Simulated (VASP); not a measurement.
Calculation: PBE GGA, VASP's PBE PAW potentials (set 64) (plane waves; VASP).

VASP ran on this input.

### POSCAR
```
FeNi3
1.0
  3.5686930000   0.0000000000   0.0000000000
  0.0000000000   3.5686930000   0.0000000000
  0.0000000000   0.0000000000   3.5686930000
Fe Ni
1 3
Cartesian
  0.0000000000   0.0000000000   0.0000000000
  0.0000000000   1.7843465000   1.7843465000
  1.7843465000   0.0000000000   1.7843465000
  1.7843465000   1.7843465000   0.0000000000
```

### KPOINTS
```
Automatic mesh
0
Gamma
4 4 4
0 0 0
```

INCAR:
```
PREC=Accurate
SYSTEM=FeNi3
EDIFF=1E-6   # SCF stop (eV)
LWAVE=.FALSE.
ISIF=2   # forces and stress, cell fixed
ALGO=Normal   # blocked Davidson
LMAXMIX=4   # l cut-off of mixed one-centre charges
ENCUT=300   # plane-wave cut-off (eV)
SIGMA=0.136
LCHARG=.FALSE.
LORBIT=11   # lm-projected
ISPIN=2
LREAL=.FALSE.   # projection in real space or not
LASPH=.TRUE.
NELM=100   # most electronic steps
GGA=PE
ISMEAR=-1   # Fermi-Dirac
```

POTCAR, in this order: Fe Ni (PBE.64 set). Program: vasp_std. The INCAR's line for the spin-polarised start is left out here.

Output of the run:

**OUTCAR**
```
 ion  position               nearest neighbor table
   1  0.000  0.000  0.000-   2 2.52   3 2.52   4 2.52   2 2.52   3 2.52   2 2.52   4 2.52   2 2.52
                             3 2.52   4 2.52   3 2.52   4 2.52
   2  0.000  0.500  0.500-   1 2.52   3 2.52   4 2.52   1 2.52   4 2.52   1 2.52   3 2.52   1 2.52
                             3 2.52   4 2.52   4 2.52   3 2.52
   3  0.500  0.000  0.500-   1 2.52   2 2.52   4 2.52   1 2.52   4 2.52   2 2.52   4 2.52   4 2.52
                             1 2.52   2 2.52   1 2.52   2 2.52
   4  0.500  0.500  0.000-   1 2.52   2 2.52   3 2.52   2 2.52   3 2.52   1 2.52   3 2.52   3 2.52
                             1 2.52   2 2.52   2 2.52   1 2.52
  LATTYP: Found a simple cubic cell.
 ALAT       =     3.5686930000
 Subroutine PRICEL returns:
 Original cell was already a primitive cell.
 Subroutine GETGRP returns: Found 48 space group operations
The static configuration has the point symmetry O_h .
The dynamic configuration has the point symmetry O_h .
The overall configuration has the point symmetry O_h .
 Subroutine INISYM returns: Found 48 space group operations
 Subroutine IBZKPT returns following result:
 Found     10 irreducible k-points:

 Following reciprocal coordinates:
            Coordinates               Weight
  0.000000  0.000000  0.000000      1.000000
  0.250000  0.000000  0.000000      6.000000
  0.500000  0.000000  0.000000      3.000000
  0.250000  0.250000  0.000000     12.000000
  0.500000  0.250000  0.000000     12.000000
  0.500000  0.500000  0.000000      3.000000
  0.250000  0.250000  0.250000      8.000000
  0.500000  0.250000  0.250000     12.000000
  0.500000  0.500000  0.250000      6.000000
  0.500000  0.500000  0.500000      1.000000
   k-points           NKPTS =     10   k-points in BZ     NKDIM =     10   number of bands    NBANDS=     28
   number of dos      NEDOS =    301   number of ions     NIONS =      4
   total plane-waves  NPLWV =   8000
   dimension x,y,z NGX =    20 NGY =   20 NGZ =   20
   dimension x,y,z NGXF=    40 NGYF=   40 NGZF=   40
   ions per type =               1   3
   PREC   = accura    normal or accurate (medium, high low for compatibility)
   ISTART =      0    job   : 0-new  1-cont  2-samecut
   ICHARG =      2    charge: 1-file 2-atom 10-const
   ISPIN  =      2    spin polarized calculation?
   LNONCOLLINEAR =      F non collinear calculations
   LSORBIT =      F    spin-orbit coupling
   INIWAV =      1    electr: 0-lowe 1-rand  2-diag
   ENCUT  =  300.0 eV  22.05 Ry    4.70 a.u.   5.04  5.04  5.04*2*pi/ulx,y,z
   NELM   =    100;   NELMIN=  2; NELMDL= -5     # of ELM steps
   EDIFF  = 0.1E-05   stopping-criterion for ELM
   LREAL  =      F    real-space projection
   NLSPLINE    = F    spline interpolate recip. space projectors
   LMAXMIX     =    4 max onsite mixed and CHGCAR
   VOSKOWN=      0    Vosko Wilk Nusair interpolation
   EDIFFG = 0.1E-04   stopping-criterion for IOM
   NSW    =      0    number of steps for IOM
   NBLOCK =      1;   KBLOCK =      1    inner block; outer block
   IBRION =     -1    ionic relax: 0-MD 1-quasi-New 2-CG
   NFREE  =      0    steps in history (QN), initial steepest desc. (CG)
   ISIF   =      2    stress and relaxation
   ISYM   =      2    0-nonsym 1-usesym 2-fastsym
   TEIN   =    0.0    initial temperature
   TEBEG  =    0.0;   TEEND  =   0.0 temperature during run
   SMASS  =  -3.00    Nose mass-parameter (am)
   PSTRESS=    0.0 pullay stress
   NELECT =      38.0000    total number of electrons
   EFERMI =   0.00;   METHOD = LEGACY
   ISMEAR =    -1;   SIGMA  =   0.14  broadening in eV -4-tet -1-fermi 0-gaus
   IALGO  =     38    algorithm
   LDIAG  =      T    sub-space diagonalisation (order eigenvalues)
   IMIX   =      4    mixing-type and parameters
     AMIX     =   0.40;   BMIX     =  1.00
     AMIX_MAG =   1.60;   BMIX_MAG =  1.00
     AMIN     =   0.10
   GGA     = PE    functional components
   VOSKOWN =     0    Vosko Wilk Nusair interpolation
...
```

OSZICAR:
```
       N       E                     dE             d eps       ncg     rms          rms(c)
DAV:   1     0.190089668169E+03    0.19009E+03   -0.12259E+04  1168   0.128E+03
DAV:   2    -0.188737457947E+02   -0.20896E+03   -0.19719E+03  1120   0.280E+02
DAV:   3    -0.283613569731E+02   -0.94876E+01   -0.91413E+01  1172   0.819E+01
DAV:   4    -0.284604358091E+02   -0.99079E-01   -0.99028E-01  1284   0.849E+00
DAV:   5    -0.284633952224E+02   -0.29594E-02   -0.29593E-02  1364   0.125E+00    0.221E+01
DAV:   6    -0.260804636481E+02    0.23829E+01   -0.29667E+01  1184   0.804E+01    0.135E+01
DAV:   7    -0.253897428466E+02    0.69072E+00   -0.46339E+00  1220   0.372E+01    0.966E+00
DAV:   8    -0.253999214069E+02   -0.10179E-01   -0.17608E+00  1224   0.288E+01    0.832E+00
DAV:   9    -0.251772540201E+02    0.22267E+00   -0.55521E-01  1276   0.163E+01    0.282E+00
DAV:  10    -0.251454025483E+02    0.31851E-01   -0.53397E-02  1556   0.490E+00    0.773E-01
DAV:  11    -0.251436526221E+02    0.17499E-02   -0.10262E-02  1644   0.109E+00    0.419E-01
DAV:  12    -0.251432279695E+02    0.42465E-03   -0.15002E-03  1264   0.827E-01    0.131E-01
DAV:  13    -0.251432023241E+02    0.25645E-04   -0.25015E-04  1724   0.234E-01    0.513E-02
DAV:  14    -0.251431992728E+02    0.30513E-05   -0.36538E-05  1340   0.103E-01    0.172E-02
DAV:  15    -0.251431998241E+02   -0.55131E-06   -0.30972E-06  1132   0.269E-02
   1 F= -.25143200E+02 E0= -.25049754E+02  d E =-.186892E+00  mag=     4.8233
```

**OUTCAR**
```
------------------------ aborting loop because EDIFF is reached ----------------------------------------
  FORCE on cell =-STRESS in cart. coord.  units (eV):
  Direction    XX          YY          ZZ          XY          YZ          ZX
  --------------------------------------------------------------------------------------
  Total       -1.2243807     -1.2243807     -1.2243807     -0.0000000      0.0000000     -0.0000000
  in kB      -43.1617933    -43.1617933    -43.1617933     -0.0000000      0.0000000     -0.0000000
  external PRESSURE =     -43.1617933 kB  Pullay stress =       0.0000000 kB
  volume of cell :       45.45
      direct lattice vectors                 reciprocal lattice vectors
     3.568693000  0.000000000  0.000000000     0.280214633  0.000000000  0.000000000
     0.000000000  3.568693000  0.000000000     0.000000000  0.280214633  0.000000000
     0.000000000  0.000000000  3.568693000     0.000000000  0.000000000  0.280214633
 POSITION                                       TOTAL-FORCE (eV/Angst)
 -----------------------------------------------------------------------------------
      0.00000      0.00000      0.00000         0.000000      0.000000      0.000000
      0.00000      1.78435      1.78435         0.000000      0.000000      0.000000
      1.78435      0.00000      1.78435         0.000000      0.000000      0.000000
      1.78435      1.78435      0.00000         0.000000      0.000000      0.000000
 -----------------------------------------------------------------------------------
    total drift:                               -0.000000     -0.000000      0.000000
  FREE ENERGIE OF THE ION-ELECTRON SYSTEM (eV)
  ---------------------------------------------------
  free  energy   TOTEN  =       -25.1431998241 eV

  energy  without entropy=      -24.9563079256  energy(sigma->0) =      -25.04975387

 total charge

# of ion       s       p       d       tot
------------------------------------------
    1        0.464   0.491   6.089   7.044
    2        0.495   0.497   8.294   9.286
    3        0.495   0.497   8.294   9.286
    4        0.495   0.497   8.294   9.286
--------------------------------------------------
tot          1.950   1.983  30.970  34.904

 magnetization (x)

# of ion       s       p       d       tot
------------------------------------------
    1        0.012   0.002   2.894   2.908
    2       -0.016  -0.041   0.708   0.651
    3       -0.016  -0.041   0.708   0.651
    4       -0.016  -0.041   0.708   0.651
--------------------------------------------------
tot         -0.037  -0.122   5.019   4.861
```
(Selected blocks of OUTCAR.)

File OUTCAR:
```
 val. band max:        8.2297133679   @ k =   0.2500   0.2500   0.0000

 cond. band min:       8.2673944318   @ k =   0.5000   0.2500   0.2500


 Fermi energy:         8.2642818329

 spin component 1

 k-point     1 :       0.0000    0.0000    0.0000
  band No.  band energies     occupation
      1      -0.6245      1.00000
      2       3.1350      1.00000
      3       3.1350      1.00000
      4       3.7942      1.00000
      5       3.8506      1.00000
      6       3.8506      1.00000
      7       3.8506      1.00000
      8       5.6451      1.00000
      9       5.6451      1.00000
     10       5.6451      1.00000
     11       6.6297      0.99999
     12       6.6297      0.99999
     13       7.4434      0.99762
     14       7.4434      0.99762
     15       7.4653      0.99720
     16       7.5621      0.99431
     17       7.5621      0.99431
     18       7.5621      0.99431
     19       7.6371      0.99016
     20       7.6371      0.99016
     21       7.6371      0.99016
     22      10.5418      0.00000
     23      10.5418      0.00000
     24      10.5418      0.00000
     25      16.9711      0.00000
     26      16.9711      0.00000
     27      17.3795      0.00000
     28      22.3154      0.00000

 k-point     2 :       0.2500    0.0000    0.0000
  band No.  band energies     occupation
      1       0.1561      1.00000
      2       3.2712      1.00000
      3       3.4662      1.00000
      4       4.0749      1.00000
      5       4.0752      1.00000
      6       4.1203      1.00000
      7       4.1203      1.00000
      8       5.3851      1.00000
      9       5.8361      1.00000
     10       5.8361      1.00000
     11       6.3502      1.00000
     12       6.4594      1.00000
     13       6.4594      1.00000
     14       6.7083      0.99999
     15       7.1135      0.99979
     16       7.1793      0.99966
     17       7.2432      0.99945
     18       7.2432      0.99945
...
```

At this cut-off the stress carries a Pulay error, which pulls relaxed volumes low.  The run has a spin-polarised start.  FeNi3 is a metal: the space between the printed valence band maximum and conduction band minimum comes from the coarse k-mesh and is no band gap.

The structure comes from a computed database's FeNi3 entry; how it stands against other phases isn't given here. The cell was not relaxed at this level. The k-mesh is coarse (spacing up to 0.44 per Å, 2π included), so the numbers may not be converged in it. The run is one of a series of settings (KPOINTS 4×4×4 Γ-centred mesh against the base run), some of them coarse on purpose.
